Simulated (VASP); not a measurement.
```
CELL_PARAMETERS angstrom
     -2.02397     2.02397     2.02397
      2.02397    -2.02397     2.02397
      2.02397     2.02397    -2.02397
ATOMIC_POSITIONS crystal
  Cs 0.00000 0.00000 0.00000
```

These are PBEsol GGA, VASP's PBE PAW potentials (set 64) (plane waves; VASP 6.6.1) values and carry that method's errors. Run with 500 eV cut-off, 13×13×13 Γ-centred mesh, first-order Methfessel-Paxton smearing of 0.10 eV, potentials Cs_sv.

Problem. The ions, cell shape and volume at an external pressure of 10.0 GPa are relaxed. Which structure does the run end with?

Solution. 
```
CELL_PARAMETERS angstrom
     -2.01604     2.01604     2.01604
      2.01604    -2.01604     2.01604
      2.01604     2.01604    -2.01604
ATOMIC_POSITIONS crystal
  Cs 0.00000 0.00000 0.00000
```
Space group Im-3m (229), at a tolerance of 0.03 Å.

Problem. How do energy and volume change from the first to the last step?

Solution. The energy (σ→0) changes by +23.6 meV/atom and the volume by -1.2 %, in 3 ionic steps.

The crystal is Cs in the bcc structure, which is its phase at low pressure. At 10 GPa, real caesium has left it for other structures, so this compressed bcc cell is hypothetical. This run relaxes it under an external pressure of 10 GPa. Symmetry was kept, so distortions that lower it aren't found.
